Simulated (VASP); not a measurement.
Output of a VASP run:

File OSZICAR:
```
       N       E                     dE             d eps       ncg     rms          rms(c)
DAV:   1     0.864522428133E+01    0.86452E+01   -0.45669E+03   560   0.106E+03
DAV:   2    -0.189654050792E+02   -0.27611E+02   -0.26088E+02   872   0.148E+02
DAV:   3    -0.194867211375E+02   -0.52132E+00   -0.52132E+00   704   0.202E+01
DAV:   4    -0.194882830768E+02   -0.15619E-02   -0.15619E-02   880   0.128E+00
DAV:   5    -0.194882840016E+02   -0.92481E-06   -0.92481E-06   712   0.227E-02    0.542E+00
DAV:   6    -0.184623372003E+02    0.10259E+01   -0.39013E+00   584   0.112E+01    0.225E+00
DAV:   7    -0.183986747036E+02    0.63662E-01   -0.18354E-01   816   0.328E+00    0.127E+00
DAV:   8    -0.183856283793E+02    0.13046E-01   -0.10493E-02   592   0.132E+00    0.140E-01
DAV:   9    -0.183856424637E+02   -0.14084E-04   -0.75248E-05   880   0.899E-02    0.107E-01
DAV:  10    -0.183856613500E+02   -0.18886E-04   -0.73852E-05   688   0.624E-02    0.973E-03
DAV:  11    -0.183856584360E+02    0.29141E-05   -0.13236E-05   632   0.220E-02    0.274E-03
DAV:  12    -0.183856583578E+02    0.78126E-07   -0.86573E-07   352   0.780E-03
   1 F= -.15989807E+02 E0= -.15989807E+02  d E =-.159898E+02
       N       E                     dE             d eps       ncg     rms          rms(c)
DAV:   1    -0.182961358095E+02    0.89523E-01   -0.87222E-01   624   0.931E+00    0.995E-01
DAV:   2    -0.182694215845E+02    0.26714E-01   -0.96937E-02   568   0.213E+00    0.304E-01
DAV:   3    -0.182680859223E+02    0.13357E-02   -0.93995E-03   720   0.756E-01    0.808E-02
DAV:   4    -0.182679578272E+02    0.12810E-03   -0.26848E-04   672   0.127E-01    0.267E-02
DAV:   5    -0.182679465020E+02    0.11325E-04   -0.49151E-05   688   0.519E-02    0.895E-03
DAV:   6    -0.182679466183E+02   -0.11633E-06   -0.63915E-07   440   0.911E-03
   2 F= -.16007612E+02 E0= -.16007612E+02  d E =-.178050E-01
       N       E                     dE             d eps       ncg     rms          rms(c)
DAV:   1    -0.183203672624E+02   -0.52421E-01   -0.91214E-02   608   0.295E+00    0.325E-01
DAV:   2    -0.183175037036E+02    0.28636E-02   -0.10592E-02   568   0.700E-01    0.971E-02
DAV:   3    -0.183173622709E+02    0.14143E-03   -0.96756E-04   720   0.243E-01    0.259E-02
DAV:   4    -0.183173429411E+02    0.19330E-04   -0.27936E-05   656   0.410E-02    0.848E-03
DAV:   5    -0.183173400012E+02    0.29399E-05   -0.51477E-06   600   0.169E-02    0.277E-03
DAV:   6    -0.183173399684E+02    0.32804E-07   -0.84058E-08   288   0.344E-03
   3 F= -.16013389E+02 E0= -.16013389E+02  d E =-.235816E-01
```

OUTCAR:
```
------------------------ aborting loop because EDIFF is reached ----------------------------------------
  FORCE on cell =-STRESS in cart. coord.  units (eV):
  Direction    XX          YY          ZZ          XY          YZ          ZX
  --------------------------------------------------------------------------------------
  Total        2.3045291      2.3045291      2.3045291      0.0000000      0.0000000     -0.0000000
  in kB      200.0501436    200.0501436    200.0501436      0.0000000      0.0000000     -0.0000000
  external PRESSURE =       0.0501436 kB  Pullay stress =     200.0000000 kB
  volume of cell :       18.46
      direct lattice vectors                 reciprocal lattice vectors
     0.000000000  2.097528976  2.097528976    -0.238375730  0.238375730  0.238375730
     2.097528976  0.000000000  2.097528976     0.238375730 -0.238375730  0.238375730
     2.097528976  2.097528976  0.000000000     0.238375730  0.238375730 -0.238375730
  FREE ENERGIE OF THE ION-ELECTRON SYSTEM (eV)
  ---------------------------------------------------
  free  energy   TOTEN  =       -18.3173399684 eV

  energy  without entropy=      -18.3173399684  energy(sigma->0) =      -18.31733997
  enthalpy is  TOTEN    =       -16.0133885569 eV   P V=        2.3039514115

 reached required accuracy - stopping structural energy minimisation
```
(Selected blocks of OUTCAR.)

POSCAR:
```
Be2C
1
    0.0000000000     2.1250549071     2.1250549071
    2.1250549071     0.0000000000     2.1250549071
    2.1250549071     2.1250549071     0.0000000000
Be C
2 1
Direct
  0.2500000000   0.2500000000   0.2500000000
  0.7500000000   0.7500000000   0.7500000000
  0.0000000000   0.0000000000   0.0000000000
```

Q: Write an INCAR and KPOINTS that could have produced this output.

A: This is not unique; one that fits is the input of the run itself, PBEsol GGA, plane waves, VASP's PBE PAW potentials (set 64).

File KPOINTS:
```
kpoints
0
gamma
  9 9 9
```

**INCAR**
```
! general
SYSTEM  = Be2C
PREC    = Accurate
ENCUT   = 620   ! plane-wave cut-off (eV)
LREAL   = .FALSE.
LASPH   = .TRUE.   ! aspherical one-centre terms

! electronic loop
EDIFF   = 1E-6
NELM    = 100
ALGO    = Normal   ! blocked Davidson

! smearing
ISMEAR  = 0
SIGMA   = 0.05

! functional
GGA     = PS

! ions
IBRION  = 2   ! conjugate gradients
NSW     = 40   ! most ionic steps
ISIF    = 3
EDIFFG  = -0.02   ! ionic stop
PSTRESS = 200

! output
LWAVE   = .FALSE.
LCHARG  = .FALSE.
```

POTCAR, in this order: Be C (PBE.64 set). Program: vasp_std.

Energy and stress use the plane-wave basis of the starting cell.

The compound is Be2C in the antifluorite structure. This run relaxes it under an external pressure of 20 GPa. Symmetry was kept, so distortions that lower it aren't found.
